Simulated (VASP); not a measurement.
```
CELL_PARAMETERS angstrom
      1.85462    -3.21229     0.00000
      1.85462     3.21229     0.00000
      0.00000     0.00000     6.16583
ATOMIC_POSITIONS crystal
  Hf 0.00000 0.00000 0.00000
  Se 0.33333 0.66667 0.25475
  Se 0.66667 0.33333 0.74525
```

Computed with PBEsol GGA, VASP's PBE PAW potentials (set 64) (plane waves; VASP). Settings: 400 eV cut-off, 16×16×8 Γ-centred mesh, Gaussian smearing of 0.010 eV, potentials Hf_pv Se.

Without a dispersion term in the relaxation, distances and binding between the weakly bound layers, chains or molecules are unreliable, and so is what depends on them.

Problem. Predict the energy per atom (σ→0).

Solution. 
```
Property                        Value
---------------------  --------------
energy per atom (σ→0)  -7.401 eV/atom
```

Total energies compare only between runs with the same potentials, cut-off and functional.

The compound is HfSe2 in the 1T layered structure. It was relaxed first.
